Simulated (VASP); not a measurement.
# ReOF5 in VASP: notebook

The runs below take ReOF5 through single point, with PBE.

All numbers are computed with VASP 6.6.1; they aren't measurements. Logs are shortened: lines on timing, memory, paths and dates and some standing lists are left out, and cuts for length are marked.

### Step 1. The cell of the first run

The cell holds a molecule in a box, 7 atoms: a = 11.620 Å, b = 12.020 Å, c = 11.130 Å, α = 90.00°, β = 90.00°, γ = 90.00°.

### Step 2. Single point, PBE

The input, INCAR:

```
PREC = Accurate ; ENCUT = 520
EDIFF = 1E-6 ; ISMEAR = 0
SIGMA = 0.01 ; LREAL = F
LASPH = T ; NELM = 60
ALGO = Normal ; ISIF = 2
LWAVE = F ; LCHARG = F
GGA = PE ; NBANDS = 33
```

The input, KPOINTS:

```
regular mesh
0
Gamma
  1 1 1
```

The input, POSCAR:

```
ReOF5
1.0
   11.6200000000      0.0000000000      0.0000000000
    0.0000000000     12.0200000000      0.0000000000
    0.0000000000      0.0000000000     11.1300000000
Re O F
1 1 5
Direct
    0.5079165200      0.4953302800      0.5062057500
    0.6100361400      0.4389883500      0.5960296500
    0.4977710800      0.6259767100      0.5920646900
    0.3872633400      0.4379725500      0.5939496900
    0.6123588600      0.5615665600      0.4043126700
    0.3932495700      0.5576614000      0.4058418700
    0.5011893300      0.3743760400      0.4047664000
```

Potentials or basis: VASP PAW PBE potentials, release 64 (Re, O, F).

Command:

```sh
cat potpaw_PBE.64/Re/POTCAR potpaw_PBE.64/O/POTCAR potpaw_PBE.64/F/POTCAR > POTCAR
mpirun -np 1 vasp_gam > vasp.out
```

OUTCAR:

```text
PREC = Accurate
   ENCUT = 520
   EDIFF = 1E-6
   ISMEAR = 0
   LREAL = F
   LASPH = T
   NELM = 60
   ISIF = 2
   GGA = PE

 ion  position               nearest neighbor table
   1  0.508  0.495  0.506-   2 1.69   5 1.84   3 1.84   7 1.84   4 1.84   6 1.89
   2  0.610  0.439  0.596-   1 1.69
   3  0.498  0.626  0.592-   1 1.84
   4  0.387  0.438  0.594-   1 1.84
   5  0.612  0.562  0.404-   1 1.84
   6  0.393  0.558  0.406-   1 1.89
   7  0.501  0.374  0.405-   1 1.84

  LATTYP: Found a simple orthorhombic cell.
 ALAT       =    11.1300000000
 B/A-ratio  =     1.0440251572
 C/A-ratio  =     1.0799640611

  Lattice vectors:

 A1 = (   0.0000000000,   0.0000000000,  11.1300000000)
 A2 = (  11.6200000000,   0.0000000000,   0.0000000000)
 A3 = (   0.0000000000,  12.0200000000,   0.0000000000)

Analysis of symmetry for initial positions (statically):
=====================================================================
 Subroutine PRICEL returns:
 Original cell was already a primitive cell.

 Routine SETGRP: Setting up the symmetry group for a
 simple orthorhombic supercell.

 Subroutine GETGRP returns: Found  1 space group operations
 (whereof  1 operations were pure point group operations)
 out of a pool of  8 trial point group operations.

The static configuration has the point symmetry C_1 .

Analysis of symmetry for dynamics (positions and initial velocities):
=====================================================================
 Subroutine PRICEL returns:
 Original cell was already a primitive cell.

 Routine SETGRP: Setting up the symmetry group for a
 simple orthorhombic supercell.

 Subroutine GETGRP returns: Found  1 space group operations
 (whereof  1 operations were pure point group operations)
 out of a pool of  8 trial point group operations.

The dynamic configuration has the point symmetry C_1 .

 Subroutine INISYM returns: Found  1 space group operations
 (whereof  1 operations are pure point group operations),
 and found     1 'primitive' translations

----------------------------------------------------------------------------------------

                                     Primitive cell

  volume of cell :    1554.5538

  direct lattice vectors                    reciprocal lattice vectors
    11.620000000  0.000000000  0.000000000     0.086058520  0.000000000  0.000000000
     0.000000000 12.020000000  0.000000000     0.000000000  0.083194676  0.000000000
     0.000000000  0.000000000 11.130000000     0.000000000  0.000000000  0.089847260

  length of vectors
    11.620000000 12.020000000 11.130000000     0.086058520  0.083194676  0.089847260

  position of ions in fractional coordinates (direct lattice)
     0.507916520  0.495330280  0.506205750
     0.610036140  0.438988350  0.596029650
     0.497771080  0.625976710  0.592064690
     0.387263340  0.437972550  0.593949690
     0.612358860  0.561566560  0.404312670
     0.393249570  0.557661400  0.405841870
     0.501189330  0.374376040  0.404766400

  ion indices of the primitive-cell ions
   primitive index   ion index
                 1           1
                 2           2
                 3           3
                 4           4
                 5           5
                 6           6
                 7           7

----------------------------------------------------------------------------------------

 KPOINTS: regular mesh

Automatic generation of k-mesh.
 Grid dimensions read from file:
 generate k-points for:    1    1    1

 Generating k-lattice:

  Cartesian coordinates                     Fractional coordinates (reciprocal lattice)
     0.086058520  0.000000000  0.000000000     1.000000000  0.000000000  0.000000000
     0.000000000  0.083194676  0.000000000     0.000000000  1.000000000  0.000000000
     0.000000000  0.000000000  0.089847260     0.000000000  0.000000000  1.000000000

  Length of vectors
     0.086058520  0.083194676  0.089847260

  Shift w.r.t. Gamma in fractional coordinates (k-lattice)
     0.000000000  0.000000000  0.000000000

 Subroutine IBZKPT returns following result:
 ===========================================

 Found      1 irreducible k-points:

 Following reciprocal coordinates:
            Coordinates               Weight
  0.000000  0.000000  0.000000      1.000000
   k-points           NKPTS =      1   k-points in BZ     NKDIM =      1   number of bands    NBANDS=     33
   number of dos      NEDOS =    301   number of ions     NIONS =      7
   total plane-waves  NPLWV = 680400
   dimension x,y,z NGX =    90 NGY =   90 NGZ =   84
   dimension x,y,z NGXF=   180 NGYF=  180 NGZF=  168
   ions per type =               1   1   5
   NGX,Y,Z   is equivalent  to a cutoff of  12.88, 12.45, 12.55 a.u.
   NGXF,Y,Z  is equivalent  to a cutoff of  25.75, 24.90, 25.09 a.u.
 SYSTEM =  unknown system
   PREC   = accura    normal or accurate (medium, high low for compatibility)
   ISTART =      0    job   : 0-new  1-cont  2-samecut
   ICHARG =      2    charge: 1-file 2-atom 10-const
   ISPIN  =      1    spin polarized calculation?
   LNONCOLLINEAR =      F non collinear calculations
   LSORBIT =      F    spin-orbit coupling
   LASPH  =      T    aspherical Exc in radial PAW
   ENCUT  =  520.0 eV  38.22 Ry    6.18 a.u.  21.61 22.35 20.69*2*pi/ulx,y,z
   NELM   =     60;   NELMIN=  2; NELMDL= -5     # of ELM steps
   EDIFF  = 0.1E-05   stopping-criterion for ELM
   LREAL  =      F    real-space projection
   EDIFFG = 0.1E-04   stopping-criterion for IOM
   NSW    =      0    number of steps for IOM
   IBRION =     -1    ionic relax: 0-MD 1-quasi-New 2-CG
   NFREE  =      0    steps in history (QN), initial steepest desc. (CG)
   ISIF   =      2    stress and relaxation
   ISYM   =      2    0-nonsym 1-usesym 2-fastsym
   POTIM  = 0.5000    time-step for ionic-motion
   TEBEG  =    0.0;   TEEND  =   0.0 temperature during run
   PSTRESS=    0.0 pullay stress
   NELECT =      48.0000    total number of electrons
   NUPDOWN=      -1.0000    fix difference up-down
   EMIN   =  10.00;   EMAX   =-10.00  energy-range for DOS
   EFERMI =   0.00;   METHOD = LEGACY
   ISMEAR =     0;   SIGMA  =   0.01  broadening in eV -4-tet -1-fermi 0-gaus
   EFERMI_NEDOS =   21; number of points for ismear=-14 and -15
   IALGO  =     38    algorithm
   IMIX   =      4    mixing-type and parameters
     AMIX     =   0.40;   BMIX     =  1.00
     AMIX_MAG =   1.60;   BMIX_MAG =  1.00
  volume/ion in A,a.u.               =     222.08      1498.66
  Fermi-wavevector in a.u.,A,eV,Ry     =   0.513594  0.970552  3.588929  0.263779
  Thomas-Fermi vector in A             =   1.528143
   LORBIT       =      0    0 simple, 1 ext, 2 COOP (PROOUT), +10 PAW based schemes
   GGA     = PE    functional components
   LHFCALC =     F    Hartree Fock is set to
   AEXX    =    0.0000 exact exchange contribution
   IVDW    =     0    specifies the selected vdW correction
   LEPSILON=     F    determine dielectric tensor
   LRPA    =     F    only Hartree local field effects (RPA)
 non-spin polarized calculation
 Gauss-broadening in eV      SIGMA  =   0.01
  energy-cutoff  :      520.00
  volume of cell :     1554.55
 maximum number of plane-waves:     20944
 NGX is ok and might be reduce to    90
   NGX = 43   NGY = 45   NGZ = 41

 number of electron      47.9999991 magnetization

 Free energy of the ion-electron system (eV)
  ---------------------------------------------------
  ext. energy  EPLUGINS =         0.00000000
  ---------------------------------------------------
  free energy    TOTEN  =       -40.52325732 eV

  energy without entropy =      -40.52325732  energy(sigma->0) =      -40.52325732

 E-fermi :  -9.5731     XC(G=0):  -0.9614

 val. band max:       -9.6848386423   @ k =   0.0000   0.0000   0.0000
 cond. band min:      -6.4758087948   @ k =   0.0000   0.0000   0.0000
 fundamental gap:      3.2090298475
 Fermi energy:        -9.5730974409

 k-point     1 :       0.0000    0.0000    0.0000
  band No.  band energies     occupation
      1     -30.9251      2.00000
      2     -30.7320      2.00000
      3     -30.0898      2.00000
      4     -30.0864      2.00000
      5     -29.2785      2.00000
      6     -25.3678      2.00000
[... 25 lines left out ...]
     32       0.8751      0.00000
     33       0.9634      0.00000

------------------------ aborting loop because EDIFF is reached ----------------------------------------

  FORCE on cell =-STRESS in cart. coord.  units (eV):
  Direction    XX          YY          ZZ          XY          YZ          ZX
  --------------------------------------------------------------------------------------
  -------------------------------------------------------------------------------------
  Total        3.1404875      2.9824441      3.0612824     -0.1222896     -0.1264859      0.2055272
  in kB        3.2366959      3.0738109      3.1550644     -0.1260360     -0.1303608      0.2118235
  external PRESSURE =       3.1551904 kB  Pullay stress =       0.0000000 kB

 VOLUME and BASIS-vectors are now :
 -----------------------------------------------------------------------------
  energy-cutoff  :      520.00
  volume of cell :     1554.55
      direct lattice vectors                 reciprocal lattice vectors
    11.620000000  0.000000000  0.000000000     0.086058520  0.000000000  0.000000000
     0.000000000 12.020000000  0.000000000     0.000000000  0.083194676  0.000000000
     0.000000000  0.000000000 11.130000000     0.000000000  0.000000000  0.089847260

 POSITION                                       TOTAL-FORCE (eV/Angst)
 -----------------------------------------------------------------------------------
      5.90199      5.95387      5.63407        -0.103559      0.041332     -0.084189
      7.08862      5.27664      6.63381         0.870254     -0.488077      0.733171
      5.78410      7.52424      6.58968        -0.050657      0.729726      0.449104
      4.50000      5.26443      6.61066        -0.671122     -0.315015      0.437567
      7.11561      6.75003      4.50000         0.555878      0.392614     -0.546789
      4.56956      6.70309      4.51702        -0.559766      0.321057     -0.469496
      5.82382      4.50000      4.50505        -0.041028     -0.681636     -0.519368
 -----------------------------------------------------------------------------------
    total drift:                               -0.000245     -0.001339      0.000931

  FREE ENERGIE OF THE ION-ELECTRON SYSTEM (eV)
  ---------------------------------------------------
  free  energy   TOTEN  =       -40.5232573239 eV

  energy  without entropy=      -40.5232573239  energy(sigma->0) =      -40.52325732
```

Run time: 3 min. Hardware: 1 thread of AMD EPYC 7R13 (Zen 3), shared host; peak memory 1.2 GiB.

Results:

| Quantity | Value |
| --- | --- |
| Free energy | -40.5233 eV |
| Largest force | 1.238 eV/Å |
| Gap between the frontier levels | 3.21 eV |

Forces on the atoms (eV/Å):
```
Re  -0.104  0.041 -0.084
O    0.870 -0.488  0.733
F   -0.051  0.730  0.449
F   -0.671 -0.315  0.438
F    0.556  0.393 -0.547
F   -0.560  0.321 -0.469
F   -0.041 -0.682 -0.519
```

Caveat: spin-orbit coupling is left out, which moves the levels of the heavy elements.

[end of part 1 of 2]
